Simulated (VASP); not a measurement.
All values below come from PBE GGA, VASP's PBE PAW potentials (set 64) (plane waves; VASP).

Input for VASP

**KPOINTS**
```
Regular mesh
0
G
 10 10 1
0 0 0
```

**INCAR**
```
LCHARG = .FALSE.
ALGO = Normal   # blocked Davidson
IDIPOL = 3
PREC = Normal
SYSTEM = Ir(100) slab
EDIFFG = -0.03
ENCUT = 400   # plane-wave cut-off (eV)
LDIPOL = .TRUE.
DIPOL = 0.5 0.5 0.5
LMAXMIX = 6
NELM = 100   # most electronic steps
LREAL = .FALSE.
IBRION = 2   # conjugate gradients
SIGMA = 0.1   # width (eV)
ISMEAR = 1
NSW = 50   # most ionic steps
NELMIN = 4
EDIFF = 1E-5   # SCF stop (eV)
GGA = PE   # PBE
LWAVE = .TRUE.
LASPH = .TRUE.   # aspherical one-centre terms
ISIF = 2
```

File POSCAR:
```
Ir(100) slab
1
    2.7377969646     0.0000000000     0.0000000000
    0.0000000000     2.7377969646    -0.0000000000
   -0.0000000000    -0.0000000000    30.6116532098
Ir
8
Direct
  0.0000000000   0.5000000000   0.2786560000
  0.5000000000   0.0000000000   0.3418970000
  0.0000000000   0.5000000000   0.4051380000
  0.5000000000   0.0000000000   0.4683790000
  0.0000000000   0.5000000000   0.5316210000
  0.5000000000   0.0000000000   0.5948620000
  0.0000000000   0.5000000000   0.6581030000
  0.5000000000   0.0000000000   0.7213440000
```

POTCAR, in this order: Ir (PBE.64 set). Program: vasp_std.

The run wrote:

File OSZICAR:
```
       N       E                     dE             d eps       ncg     rms          rms(c)
DAV:   1     0.652356264433E+03    0.65236E+03   -0.26949E+04  1806   0.124E+03
DAV:   2    -0.789473133963E+01   -0.66025E+03   -0.62566E+03  1872   0.429E+02
DAV:   3    -0.675531496442E+02   -0.59658E+02   -0.56380E+02  2485   0.113E+02
DAV:   4    -0.722698957668E+02   -0.47167E+01   -0.43332E+01  2436   0.293E+01
DAV:   5    -0.725571657399E+02   -0.28727E+00   -0.27658E+00  2614   0.568E+00    0.368E+01
DAV:   6    -0.774471831554E+02   -0.48900E+01   -0.46013E+01  2910   0.445E+01    0.414E+01
DAV:   7    -0.787870668509E+02   -0.13399E+01   -0.15734E+02  3356   0.737E+01    0.312E+01
DAV:   8    -0.739349884037E+02    0.48521E+01   -0.79656E+01  3334   0.589E+01    0.220E+01
DAV:   9    -0.724501428029E+02    0.14848E+01   -0.91169E+01  3153   0.649E+01    0.246E+01
DAV:  10    -0.682871556378E+02    0.41630E+01   -0.24796E+01  3091   0.297E+01    0.115E+01
DAV:  11    -0.681827735213E+02    0.10438E+00   -0.35209E+00  2889   0.147E+01    0.716E+00
DAV:  12    -0.681034344435E+02    0.79339E-01   -0.46564E-01  2804   0.586E+00    0.548E+00
DAV:  13    -0.681155281960E+02   -0.12094E-01   -0.62121E-02  2707   0.214E+00    0.426E+00
DAV:  14    -0.680529516590E+02    0.62577E-01   -0.54606E-01  3038   0.533E+00    0.259E+00
DAV:  15    -0.680672845213E+02   -0.14333E-01   -0.68953E-02  2553   0.135E+00    0.287E+00
DAV:  16    -0.680518690741E+02    0.15415E-01   -0.17630E-02  2725   0.977E-01    0.207E+00
DAV:  17    -0.680351709290E+02    0.16698E-01   -0.56441E-02  3267   0.151E+00    0.750E-01
DAV:  18    -0.680351869044E+02   -0.15975E-04   -0.61081E-03  1975   0.532E-01    0.468E-01
DAV:  19    -0.680351644333E+02    0.22471E-04   -0.30172E-04  2979   0.104E-01    0.327E-01
DAV:  20    -0.680351381690E+02    0.26264E-04   -0.22590E-04  2843   0.114E-01    0.163E-01
DAV:  21    -0.680351186013E+02    0.19568E-04   -0.12280E-04  2329   0.662E-02    0.632E-02
DAV:  22    -0.680351249464E+02   -0.63451E-05   -0.18048E-05  1073   0.372E-02
   1 F= -.68035125E+02 E0= -.68034617E+02  d E =-.680351E+02
       N       E                     dE             d eps       ncg     rms          rms(c)
DAV:   1    -0.680784954156E+02   -0.43377E-01   -0.40173E+01  1806   0.246E+01    0.117E+00
DAV:   2    -0.683669021572E+02   -0.28841E+00   -0.17590E+00  2857   0.951E+00    0.488E+00
DAV:   3    -0.681397869506E+02    0.22712E+00   -0.97750E-01  2942   0.836E+00    0.131E+00
DAV:   4    -0.681484302184E+02   -0.86433E-02   -0.83827E-02  2865   0.217E+00    0.173E+00
DAV:   5    -0.681546956796E+02   -0.62655E-02   -0.17740E-02  2878   0.104E+00    0.185E+00
DAV:   6    -0.681447998770E+02    0.98958E-02   -0.37853E-02  2925   0.156E+00    0.108E+00
DAV:   7    -0.681361329490E+02    0.86669E-02   -0.62913E-02  3089   0.212E+00    0.407E-01
DAV:   8    -0.681356117603E+02    0.52119E-03   -0.86316E-03  2841   0.721E-01    0.366E-01
DAV:   9    -0.681351240151E+02    0.48775E-03   -0.22847E-03  2819   0.390E-01    0.154E-01
DAV:  10    -0.681349501371E+02    0.17388E-03   -0.94995E-04  2540   0.188E-01    0.373E-02
DAV:  11    -0.681349544359E+02   -0.42988E-05   -0.11454E-04  2342   0.698E-02    0.195E-02
DAV:  12    -0.681349532336E+02    0.12023E-05   -0.23913E-05  1157   0.314E-02
   2 F= -.68134953E+02 E0= -.68134271E+02  d E =-.998283E-01
       N       E                     dE             d eps       ncg     rms          rms(c)
DAV:   1    -0.681349612164E+02   -0.67805E-05   -0.12967E-04  1862   0.457E-02    0.690E-03
DAV:   2    -0.681349690484E+02   -0.78320E-05   -0.31278E-05  1310   0.453E-02    0.231E-02
DAV:   3    -0.681349636921E+02    0.53564E-05   -0.27747E-05  1224   0.458E-02    0.101E-02
DAV:   4    -0.681349637237E+02   -0.31652E-07   -0.38354E-06   993   0.219E-02
   3 F= -.68134964E+02 E0= -.68134282E+02  d E =-.998388E-01
       N       E                     dE             d eps       ncg     rms          rms(c)
DAV:   1    -0.681379597998E+02   -0.29961E-02   -0.17365E+00  1806   0.518E+00    0.182E-01
DAV:   2    -0.681417218246E+02   -0.37620E-02   -0.31020E-02  2695   0.117E+00    0.471E-01
DAV:   3    -0.681403792138E+02    0.13426E-02   -0.64656E-03  2747   0.711E-01    0.263E-01
DAV:   4    -0.681408294969E+02   -0.45028E-03   -0.21620E-03  2995   0.346E-01    0.346E-01
DAV:   5    -0.681405253993E+02    0.30410E-03   -0.41982E-04  2900   0.159E-01    0.278E-01
DAV:   6    -0.681401100008E+02    0.41540E-03   -0.24414E-03  3057   0.394E-01    0.762E-02
DAV:   7    -0.681400753870E+02    0.34614E-04   -0.70129E-04  2977   0.229E-01    0.690E-02
DAV:   8    -0.681400521597E+02    0.23227E-04   -0.11746E-04  2399   0.984E-02    0.513E-02
DAV:   9    -0.681400461834E+02    0.59763E-05   -0.18889E-05  1086   0.250E-02
   4 F= -.68140046E+02 E0= -.68139626E+02  d E =-.508246E-02
       N       E                     dE             d eps       ncg     rms          rms(c)
DAV:   1    -0.681401771349E+02   -0.12498E-03   -0.14416E-01  1812   0.149E+00    0.546E-02
DAV:   2    -0.681404198576E+02   -0.24272E-03   -0.22496E-03  2587   0.311E-01    0.106E-01
DAV:   3    -0.681403860854E+02    0.33772E-04   -0.37836E-04  2662   0.167E-01    0.718E-02
DAV:   4    -0.681404282580E+02   -0.42173E-04   -0.43232E-04  1990   0.154E-01    0.104E-01
DAV:   5    -0.681403858655E+02    0.42392E-04   -0.77345E-05  1729   0.724E-02    0.759E-02
DAV:   6    -0.681403573874E+02    0.28478E-04   -0.18596E-04  2769   0.112E-01    0.210E-02
DAV:   7    -0.681403574956E+02   -0.10821E-06   -0.80047E-05  2193   0.810E-02
   5 F= -.68140357E+02 E0= -.68140009E+02  d E =-.539377E-02
       N       E                     dE             d eps       ncg     rms          rms(c)
DAV:   1    -0.681405146444E+02   -0.15726E-03   -0.50940E-02  1806   0.888E-01    0.261E-02
DAV:   2    -0.681405922259E+02   -0.77581E-04   -0.79463E-04  2754   0.196E-01    0.518E-02
DAV:   3    -0.681405794766E+02    0.12749E-04   -0.87023E-05  1695   0.968E-02    0.308E-02
DAV:   4    -0.681405807730E+02   -0.12963E-05   -0.78152E-05  1521   0.699E-02
   6 F= -.68140581E+02 E0= -.68140272E+02  d E =-.223277E-03
```

File OUTCAR:
```
------------------------ aborting loop because EDIFF is reached ----------------------------------------
  FORCE on cell =-STRESS in cart. coord.  units (eV):
  Direction    XX          YY          ZZ          XY          YZ          ZX
  --------------------------------------------------------------------------------------
  Total       -3.9209224     -3.9209224     -0.6711775      0.0000000      0.0000000      0.0000000
  in kB      -27.3784951    -27.3784951     -4.6866089      0.0000000      0.0000000      0.0000000
  external PRESSURE =     -19.8145330 kB  Pullay stress =       0.0000000 kB
  volume of cell :      229.45
      direct lattice vectors                 reciprocal lattice vectors
     2.737796965  0.000000000  0.000000000     0.365257180  0.000000000  0.000000000
     0.000000000  2.737796965  0.000000000     0.000000000  0.365257180  0.000000000
     0.000000000  0.000000000 30.611653210     0.000000000  0.000000000  0.032667298
 POSITION                                       TOTAL-FORCE (eV/Angst)
 -----------------------------------------------------------------------------------
      2.73780      1.36890      8.58777         0.000000      0.000000      0.028811
      1.36890      2.73780     10.42522         0.000000      0.000000      0.021256
      0.00000      1.36890     12.38430         0.000000      0.000000      0.019686
      1.36890      2.73780     14.33330         0.000000      0.000000      0.009046
      2.73780      1.36890     16.27835         0.000000      0.000000     -0.009046
      1.36890      0.00000     18.22735        -0.000000      0.000000     -0.019686
      0.00000      1.36890     20.18643         0.000000     -0.000000     -0.021256
      1.36890      0.00000     22.02389         0.000000      0.000000     -0.028811
 -----------------------------------------------------------------------------------
    total drift:                                0.000000      0.000000      0.000000
  FREE ENERGIE OF THE ION-ELECTRON SYSTEM (eV)
  ---------------------------------------------------
  free  energy   TOTEN  =       -68.1405807730 eV

  energy  without entropy=      -68.1396559019  energy(sigma->0) =      -68.14027248

 reached required accuracy - stopping structural energy minimisation
```
(Selected blocks of OUTCAR.)

File CONTCAR:
```
Ir(100) slab
   1.00000000000000
     2.7377969646000002    0.0000000000000000    0.0000000000000000
     0.0000000000000000    2.7377969646000002    0.0000000000000000
     0.0000000000000000    0.0000000000000000   30.6116532098000000
  Ir
     8
Direct
     1.0000000000000000    0.5000000000000000    0.2805391463617086
     0.5000000000000000    1.0000000000000000    0.3405638016020230
     0.0000000000000000    0.5000000000000000    0.4045616222206385
     0.5000000000000000    1.0000000000000000    0.4682302110256623
     1.0000000000000000    0.5000000000000000    0.5317697889743376
     0.5000000000000000    0.0000000000000000    0.5954383777793616
     0.0000000000000000    0.5000000000000000    0.6594361983979770
     0.5000000000000000    0.0000000000000000    0.7194608536382913
```

OUTCAR:
```
 val. band max:        2.2860667494   @ k =   0.4000   0.4000   0.0000

 cond. band min:       2.2947859930   @ k =   0.3000   0.2000   0.0000


 Fermi energy:         2.2940652332

 k-point     1 :       0.0000    0.0000    0.0000
  band No.  band energies     occupation
      1      -8.3330      2.00000
      2      -7.7760      2.00000
      3      -6.8964      2.00000
      4      -5.8241      2.00000
      5      -5.2153      2.00000
      6      -5.1333      2.00000
      7      -4.6834      2.00000
      8      -4.6312      2.00000
      9      -4.5822      2.00000
     10      -4.4730      2.00000
     11      -4.0846      2.00000
     12      -3.4800      2.00000
     13      -2.7738      2.00000
     14      -2.1079      2.00000
     15      -1.6265      2.00000
     16      -1.4770      2.00000
     17      -1.3114      2.00000
     18      -1.3114      2.00000
     19      -1.0067      2.00000
     20      -1.0067      2.00000
     21      -0.4690      2.00000
     22      -0.4690      2.00000
     23      -0.4635      2.00000
     24      -0.2761      2.00000
     25       0.3356      2.00000
     26       0.3356      2.00000
     27       0.3863      2.00000
     28       0.4166      2.00000
     29       0.9326      2.00000
     30       1.0877      2.00000
     31       1.1930      2.00000
     32       1.3118      2.00000
     33       1.3118      2.00000
     34       1.3200      2.00000
     35       1.5756      2.00000
     36       1.9316      2.00000
     37       1.9859      2.00012
     38       2.3084      0.76005
     39       2.3084      0.76005
     40       2.4412     -0.05778
     41       2.8362     -0.00000
     42       3.1106     -0.00000
     43       3.1106     -0.00000

 k-point     2 :       0.1000    0.0000    0.0000
  band No.  band energies     occupation
      1      -8.0528      2.00000
      2      -7.5143      2.00000
      3      -6.6628      2.00000
      4      -5.6189      2.00000
      5      -5.0078      2.00000
...
```

Unless said otherwise, spin-orbit coupling is left out, though it shifts the bands of the heavy elements here.

The cell is a thin slab with vacuum, built from Ir (fcc): (100) face.
